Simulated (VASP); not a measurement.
Method: PBE GGA with D3 dispersion (Becke-Johnson damping), VASP's PBE PAW potentials (set 64) (plane waves; VASP 6.6.1).

A VASP calculation is set up with these files.

File KPOINTS:
```
Automatic mesh
0
Gamma
10 10 3
0 0 0
```

**POSCAR**
```
MoSe2
1
    3.2789219591     0.0000000000     0.0000000000
   -1.6394609796     2.8396301308     0.0000000000
    0.0000000000     0.0000000000    12.7325960511
Mo Se
2 4
Direct
  0.6666670000   0.3333330000   0.7500000000
  0.3333330000   0.6666670000   0.2500000000
  0.6666670000   0.3333330000   0.3790000000
  0.3333330000   0.6666670000   0.8790000000
  0.3333330000   0.6666670000   0.6210000000
  0.6666670000   0.3333330000   0.1210000000
```

INCAR:
```
# general
SYSTEM =MoSe2
PREC   =Normal
ENCUT  =400
LREAL  =.False.
LASPH  =.True.

# electronic loop
EDIFF  =1E-5
NELM   =100
NELMIN =4
ALGO   =Fast
LMAXMIX=4

# smearing
ISMEAR =0
SIGMA  =0.05

# functional
GGA    =PE
IVDW   =12

# ions
IBRION =2
NSW    =20
ISIF   =2
EDIFFG =-0.03

# output
LWAVE  =.False.
LCHARG =.False.
```

POTCAR, in this order: Mo_sv Se (PBE.64 set). Program: vasp_std.

**Question.** What does the run give for the energy per atom (σ→0), dispersion energy?

**Answer.** 
energy per atom (σ→0): -7.113 eV/atom
dispersion energy: -2.872 eV

File OSZICAR:
```
...
RMM:   6    -0.398071559951E+02   -0.14133E-05   -0.94747E-05  1507   0.348E-02
   2 F= -.42678694E+02 E0= -.42678694E+02  d E =-.383633E-01
       N       E                     dE             d eps       ncg     rms          rms(c)
DAV:   1    -0.398075820869E+02   -0.42751E-03   -0.65737E-02  2107   0.971E-01    0.195E-01
RMM:   2    -0.398077655686E+02   -0.18348E-03   -0.25155E-03  1566   0.202E-01    0.862E-02
RMM:   3    -0.398077901390E+02   -0.24570E-04   -0.29572E-04  1536   0.757E-02    0.410E-02
RMM:   4    -0.398077899945E+02    0.14456E-06   -0.48759E-05  1347   0.302E-02
   3 F= -.42679342E+02 E0= -.42679342E+02  d E =-.390120E-01
```

The compound is MoSe2 in the 2H layered structure. This run relaxes the ions in a fixed cell. Symmetry was kept, so distortions that lower it aren't found.
